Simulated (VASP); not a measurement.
Method: r2SCAN meta-GGA, VASP's PBE PAW potentials (set 64) (plane waves; VASP).

Input for VASP

INCAR:
```
SYSTEM = HCl
PREC = Accurate; ENCUT = 400; LREAL = .FALSE.
LASPH = .TRUE.
EDIFF = 1E-6; NELM = 100; ALGO = Normal
LMIXTAU = .TRUE.
ISMEAR = 0; SIGMA = 0.05
METAGGA = R2SCAN
IBRION = 2; NSW = 60; ISIF = 3
EDIFFG = -0.01
LWAVE = .FALSE.; LCHARG = .FALSE.
```

### POSCAR
```
HCl
1
    0.0000000000     2.7410000000     2.7410000000
    2.7410000000     0.0000000000     2.7410000000
    2.7410000000     2.7410000000     0.0000000000
H Cl
1 1
Direct
  0.0000000000   0.0000000000   0.0000000000
  0.5000000000   0.5000000000   0.5000000000
```

KPOINTS:
```
Automatic mesh
0
Gamma
8 8 8
0 0 0
```

POTCAR, in this order: H Cl (PBE.64 set). Program: vasp_std.

Output

**OUTCAR**
```
 ion  position               nearest neighbor table
   1  0.000  0.000  0.000-
   2  0.500  0.500  0.500-
  LATTYP: Found a face centered cubic cell.
 ALAT       =     5.4820000000
 Subroutine PRICEL returns:
 Original cell was already a primitive cell.
 Subroutine GETGRP returns: Found 48 space group operations
The static configuration has the point symmetry O_h .
The dynamic configuration has the point symmetry O_h .
 Subroutine INISYM returns: Found 48 space group operations
 Subroutine IBZKPT returns following result:
 Found     29 irreducible k-points:

 Following reciprocal coordinates:
            Coordinates               Weight
  0.000000  0.000000  0.000000      1.000000
  0.125000  0.000000  0.000000      8.000000
  0.250000  0.000000  0.000000      8.000000
  0.375000  0.000000  0.000000      8.000000
  0.500000  0.000000  0.000000      4.000000
  0.125000  0.125000  0.000000      6.000000
  0.250000  0.125000  0.000000     24.000000
  0.375000  0.125000  0.000000     24.000000
  0.500000  0.125000  0.000000     24.000000
 -0.375000  0.125000  0.000000     24.000000
 -0.250000  0.125000  0.000000     24.000000
 -0.125000  0.125000  0.000000     12.000000
  0.250000  0.250000  0.000000      6.000000
  0.375000  0.250000  0.000000     24.000000
  0.500000  0.250000  0.000000     24.000000
 -0.375000  0.250000  0.000000     24.000000
 -0.250000  0.250000  0.000000     12.000000
  0.375000  0.375000  0.000000      6.000000
  0.500000  0.375000  0.000000     24.000000
 -0.375000  0.375000  0.000000     12.000000
  0.500000  0.500000  0.000000      3.000000
  0.375000  0.250000  0.125000     24.000000
  0.500000  0.250000  0.125000     48.000000
 -0.375000  0.250000  0.125000     24.000000
  0.500000  0.375000  0.125000     24.000000
 -0.375000  0.375000  0.125000     48.000000
 -0.250000  0.375000  0.125000     24.000000
 -0.375000  0.500000  0.125000     12.000000
 -0.250000  0.500000  0.250000      6.000000
   k-points           NKPTS =     29   k-points in BZ     NKDIM =     29   number of bands    NBANDS=      8
   number of dos      NEDOS =    301   number of ions     NIONS =      2
   total plane-waves  NPLWV =  21952
   dimension x,y,z NGX =    28 NGY =   28 NGZ =   28
   dimension x,y,z NGXF=    56 NGYF=   56 NGZF=   56
   ions per type =               1   1
   PREC   = accura    normal or accurate (medium, high low for compatibility)
   ISTART =      0    job   : 0-new  1-cont  2-samecut
   ICHARG =      2    charge: 1-file 2-atom 10-const
   ISPIN  =      1    spin polarized calculation?
   LNONCOLLINEAR =      F non collinear calculations
   LSORBIT =      F    spin-orbit coupling
   INIWAV =      1    electr: 0-lowe 1-rand  2-diag
   ENCUT  =  400.0 eV  29.40 Ry    5.42 a.u.   6.32  6.32  6.32*2*pi/ulx,y,z
   NELM   =    100;   NELMIN=  2; NELMDL= -5     # of ELM steps
   EDIFF  = 0.1E-05   stopping-criterion for ELM
   LREAL  =      F    real-space projection
   NLSPLINE    = F    spline interpolate recip. space projectors
   LMAXMIX     =    2 max onsite mixed and CHGCAR
   VOSKOWN=      0    Vosko Wilk Nusair interpolation
   EDIFFG = -.1E-01   stopping-criterion for IOM
   NSW    =     60    number of steps for IOM
   NBLOCK =      1;   KBLOCK =     60    inner block; outer block
   IBRION =      2    ionic relax: 0-MD 1-quasi-New 2-CG
   NFREE  =      1    steps in history (QN), initial steepest desc. (CG)
   ISIF   =      3    stress and relaxation
   ISYM   =      2    0-nonsym 1-usesym 2-fastsym
   TEIN   =    0.0    initial temperature
   TEBEG  =    0.0;   TEEND  =   0.0 temperature during run
   SMASS  =  -3.00    Nose mass-parameter (am)
...
```

### OSZICAR
```
...
   2 F= -.75392744E+01 E0= -.75389367E+01  d E =-.482675E+00
       N       E                     dE             d eps       ncg     rms          rms(c)
DAV:   1    -0.282763008153E+02   -0.20737E+02   -0.50195E+02   464   0.208E+02    0.530E+01
DAV:   2    -0.862302088381E+01    0.19653E+02   -0.39308E+01   472   0.404E+01    0.916E+00
DAV:   3    -0.791826079713E+01    0.70476E+00   -0.46612E+00   488   0.189E+01    0.114E+01
DAV:   4    -0.694215429276E+01    0.97611E+00   -0.16242E+00   488   0.980E+00    0.492E+00
DAV:   5    -0.759548245801E+01   -0.65333E+00   -0.12444E+00   472   0.816E+00    0.889E-01
DAV:   6    -0.755719572907E+01    0.38287E-01   -0.24025E-02   520   0.197E+00    0.579E-01
DAV:   7    -0.754940338728E+01    0.77923E-02   -0.37304E-02   480   0.158E+00    0.218E-01
DAV:   8    -0.754496096029E+01    0.44424E-02   -0.40281E-03   464   0.998E-01    0.236E-01
DAV:   9    -0.754439424568E+01    0.56671E-03   -0.64028E-04   552   0.407E-01    0.157E-01
DAV:  10    -0.754487068635E+01   -0.47644E-03   -0.10287E-03   472   0.318E-01    0.721E-02
DAV:  11    -0.754486807209E+01    0.26143E-05   -0.17621E-05   528   0.568E-02    0.500E-02
DAV:  12    -0.754486414148E+01    0.39306E-05   -0.10539E-05   496   0.384E-02    0.233E-02
DAV:  13    -0.754486582111E+01   -0.16796E-05   -0.89962E-06   504   0.233E-02    0.583E-03
DAV:  14    -0.754486516348E+01    0.65763E-06   -0.62625E-07   232   0.862E-03
   3 F= -.75448652E+01 E0= -.75445932E+01  d E =-.488265E+00
       N       E                     dE             d eps       ncg     rms          rms(c)
DAV:   1    -0.132291559609E+02   -0.56843E+01   -0.14647E+02   464   0.784E+01    0.197E+01
DAV:   2    -0.859462842870E+01    0.46345E+01   -0.20357E+01   480   0.273E+01    0.785E+00
DAV:   3    -0.788143865612E+01    0.71319E+00   -0.15292E+00   496   0.904E+00    0.723E+00
DAV:   4    -0.876928694063E+01   -0.88785E+00   -0.77967E-01   464   0.710E+00    0.152E+00
DAV:   5    -0.742505746886E+01    0.13442E+01   -0.75324E-01   464   0.791E+00    0.146E+00
DAV:   6    -0.793581255958E+01   -0.51076E+00   -0.26595E-01   496   0.504E+00    0.340E-01
DAV:   7    -0.795524805444E+01   -0.19435E-01   -0.97096E-03   504   0.995E-01    0.200E-01
DAV:   8    -0.795513359507E+01    0.11446E-03   -0.15812E-04   528   0.136E-01    0.207E-01
DAV:   9    -0.795517895590E+01   -0.45361E-04   -0.95259E-03   464   0.685E-01    0.206E-01
DAV:  10    -0.796083111771E+01   -0.56522E-02   -0.60580E-03   464   0.968E-01    0.237E-01
DAV:  11    -0.796146691967E+01   -0.63580E-03   -0.52277E-04   488   0.250E-01    0.161E-01
DAV:  12    -0.796139925959E+01    0.67660E-04   -0.44632E-05   464   0.900E-02    0.118E-01
DAV:  13    -0.796141850278E+01   -0.19243E-04   -0.85528E-05   496   0.879E-02    0.412E-02
DAV:  14    -0.796140572331E+01    0.12779E-04   -0.34724E-05   464   0.627E-02    0.349E-02
DAV:  15    -0.796141593200E+01   -0.10209E-04   -0.52890E-06   464   0.233E-02    0.130E-02
DAV:  16    -0.796141741741E+01   -0.14854E-05   -0.29224E-06   464   0.222E-02    0.100E-02
DAV:  17    -0.796142321818E+01   -0.58008E-05   -0.85745E-07   456   0.116E-02    0.430E-03
DAV:  18    -0.796142177107E+01    0.14471E-05   -0.73211E-08   232   0.369E-03    0.608E-03
DAV:  19    -0.796142173908E+01    0.31981E-07   -0.23398E-07   232   0.451E-03
   4 F= -.79614217E+01 E0= -.79611281E+01  d E =-.904822E+00
       N       E                     dE             d eps       ncg     rms          rms(c)
DAV:   1    -0.932135103181E+01   -0.13599E+01   -0.28409E+01   464   0.422E+01    0.820E+00
DAV:   2    -0.799837759345E+01    0.13230E+01   -0.40847E+00   464   0.118E+01    0.190E+00
DAV:   3    -0.805404108883E+01   -0.55663E-01   -0.31453E-01   464   0.580E+00    0.115E+00
DAV:   4    -0.798285940170E+01    0.71182E-01   -0.79204E-02   480   0.287E+00    0.637E-01
DAV:   5    -0.804449660280E+01   -0.61637E-01   -0.54061E-02   464   0.252E+00    0.252E-01
DAV:   6    -0.801830593484E+01    0.26191E-01   -0.65654E-03   464   0.112E+00    0.130E-01
DAV:   7    -0.802194388452E+01   -0.36379E-02   -0.12341E-02   464   0.110E+00    0.167E-01
DAV:   8    -0.802131646210E+01    0.62742E-03   -0.27217E-03   464   0.490E-01    0.387E-02
DAV:   9    -0.802135287589E+01   -0.36414E-04   -0.11531E-04   568   0.114E-01    0.128E-02
DAV:  10    -0.802135169406E+01    0.11818E-05   -0.18558E-06   552   0.185E-02    0.147E-02
DAV:  11    -0.802135235646E+01   -0.66240E-06   -0.13886E-05   472   0.301E-02    0.411E-03
DAV:  12    -0.802134984545E+01    0.25110E-05   -0.31310E-06   464   0.208E-02    0.304E-03
DAV:  13    -0.802135087394E+01   -0.10285E-05   -0.45390E-08   232   0.272E-03    0.293E-03
DAV:  14    -0.802135040359E+01    0.47035E-06   -0.12024E-08   232   0.121E-03
   5 F= -.80213504E+01 E0= -.80207251E+01  d E =-.964751E+00
       N       E                     dE             d eps       ncg     rms          rms(c)
DAV:   1    -0.811816865920E+01   -0.96818E-01   -0.21430E+00   464   0.108E+01    0.191E+00
DAV:   2    -0.802753214082E+01    0.90637E-01   -0.32213E-01   464   0.338E+00    0.539E-01
DAV:   3    -0.803093775781E+01   -0.34056E-02   -0.45600E-02   464   0.186E+00    0.336E-01
DAV:   4    -0.802967610210E+01    0.12617E-02   -0.59818E-03   464   0.919E-01    0.129E-01
DAV:   5    -0.803059300951E+01   -0.91691E-03   -0.25104E-03   464   0.667E-01    0.684E-02
DAV:   6    -0.803024275557E+01    0.35025E-03   -0.84150E-04   464   0.362E-01    0.349E-02
DAV:   7    -0.803039227233E+01   -0.14952E-03   -0.41091E-04   464   0.227E-01    0.194E-02
DAV:   8    -0.803035820851E+01    0.34064E-04   -0.12808E-05   600   0.350E-02    0.849E-03
DAV:   9    -0.803035178305E+01    0.64255E-05   -0.17934E-05   464   0.425E-02    0.225E-03
DAV:  10    -0.803034516310E+01    0.66199E-05   -0.77560E-07   240   0.978E-03    0.181E-03
DAV:  11    -0.803034594106E+01   -0.77796E-06   -0.30479E-08   232   0.211E-03
   6 F= -.80303459E+01 E0= -.80299994E+01  d E =-.973746E+00
       N       E                     dE             d eps       ncg     rms          rms(c)
DAV:   1    -0.803717565756E+01   -0.68305E-02   -0.13920E-01   464   0.281E+00    0.572E-01
DAV:   2    -0.802960039248E+01    0.75753E-02   -0.30074E-02   472   0.977E-01    0.120E-01
DAV:   3    -0.803026989096E+01   -0.66950E-03   -0.14454E-03   464   0.443E-01    0.845E-02
DAV:   4    -0.803018550358E+01    0.84387E-04   -0.56411E-04   464   0.246E-01    0.373E-02
DAV:   5    -0.803010100995E+01    0.84494E-04   -0.19675E-04   464   0.169E-01    0.165E-02
DAV:   6    -0.803009310131E+01    0.79086E-05   -0.92818E-05   464   0.946E-02    0.109E-02
DAV:   7    -0.803007932737E+01    0.13774E-04   -0.40615E-05   464   0.597E-02    0.550E-03
DAV:   8    -0.803008524314E+01   -0.59158E-05   -0.27489E-06   480   0.150E-02    0.156E-03
DAV:   9    -0.803008473839E+01    0.50475E-06   -0.66465E-07   368   0.833E-03
   7 F= -.80300847E+01 E0= -.80296338E+01  d E =-.973485E+00
       N       E                     dE             d eps       ncg     rms          rms(c)
DAV:   1    -0.803256545341E+01   -0.24802E-02   -0.49247E-02   464   0.166E+00    0.304E-01
DAV:   2    -0.803031513168E+01    0.22503E-02   -0.80298E-03   464   0.524E-01    0.772E-02
DAV:   3    -0.803045608276E+01   -0.14095E-03   -0.84604E-04   464   0.274E-01    0.484E-02
DAV:   4    -0.803037932711E+01    0.76756E-04   -0.19539E-04   464   0.148E-01    0.184E-02
DAV:   5    -0.803042259802E+01   -0.43271E-04   -0.76296E-05   464   0.104E-01    0.994E-03
DAV:   6    -0.803039602221E+01    0.26576E-04   -0.19448E-05   464   0.522E-02    0.532E-03
DAV:   7    -0.803041081100E+01   -0.14789E-04   -0.11212E-05   464   0.368E-02    0.352E-03
DAV:   8    -0.803040722652E+01    0.35845E-05   -0.51675E-07   232   0.680E-03    0.156E-03
DAV:   9    -0.803040599781E+01    0.12287E-05   -0.46175E-07   232   0.674E-03    0.291E-04
DAV:  10    -0.803040519333E+01    0.80448E-06   -0.26664E-08   232   0.180E-03
   8 F= -.80304052E+01 E0= -.80300190E+01  d E =-.320455E-03
```

OUTCAR:
```
------------------------ aborting loop because EDIFF is reached ----------------------------------------
  FORCE on cell =-STRESS in cart. coord.  units (eV):
  Direction    XX          YY          ZZ          XY          YZ          ZX
  --------------------------------------------------------------------------------------
  Total        0.0102496      0.0102496      0.0102496      0.0000000      0.0000000      0.0000000
  in kB        0.7067884      0.7067884      0.7067884      0.0000000      0.0000000      0.0000000
  external PRESSURE =       0.7067884 kB  Pullay stress =       0.0000000 kB
  volume of cell :       23.23
      direct lattice vectors                 reciprocal lattice vectors
     0.000000000  2.264815917  2.264815917    -0.220768494  0.220768494  0.220768494
     2.264815917 -0.000000000  2.264815917     0.220768494 -0.220768494  0.220768494
     2.264815917  2.264815917 -0.000000000     0.220768494  0.220768494 -0.220768494
 POSITION                                       TOTAL-FORCE (eV/Angst)
 -----------------------------------------------------------------------------------
      0.00000      0.00000      0.00000         0.000000      0.000000     -0.000000
      2.26482      2.26482      2.26482        -0.000000     -0.000000      0.000000
 -----------------------------------------------------------------------------------
    total drift:                                0.000000      0.000000      0.000000
  FREE ENERGIE OF THE ION-ELECTRON SYSTEM (eV)
  ---------------------------------------------------
  free  energy   TOTEN  =        -8.0304051933 eV

  energy  without entropy=       -8.0296328862  energy(sigma->0) =       -8.03001904

 reached required accuracy - stopping structural energy minimisation
```
(Selected blocks of OUTCAR.)

### CONTCAR
```
HCl
   1.00000000000000
     0.0000000000000000    2.2648159171661790    2.2648159171661790
     2.2648159171661790   -0.0000000000000000    2.2648159171661790
     2.2648159171661790    2.2648159171661790   -0.0000000000000000
  H               Cl
     1     1
Direct
     0.0000000000000000    0.0000000000000000    0.0000000000000000
     0.5000000000000000    0.5000000000000000    0.5000000000000000
```

Energy and stress use the plane-wave basis of the starting cell.

The starting cell comes from an HCl entry (Fm-3m) of the Crystallography Open Database. With H midway between Cl atoms, as in rock salt, it holds no HCl molecules, whereas real solid HCl is molecular. The relaxed cell, much smaller than the starting one, is thus that of a hypothetical structure and says nothing about the density of real HCl. Symmetry was kept, so H couldn't move towards one Cl to form a molecule. The k-mesh is coarse (spacing up to 0.30 per Å, 2π included), so the numbers may not be converged in it.
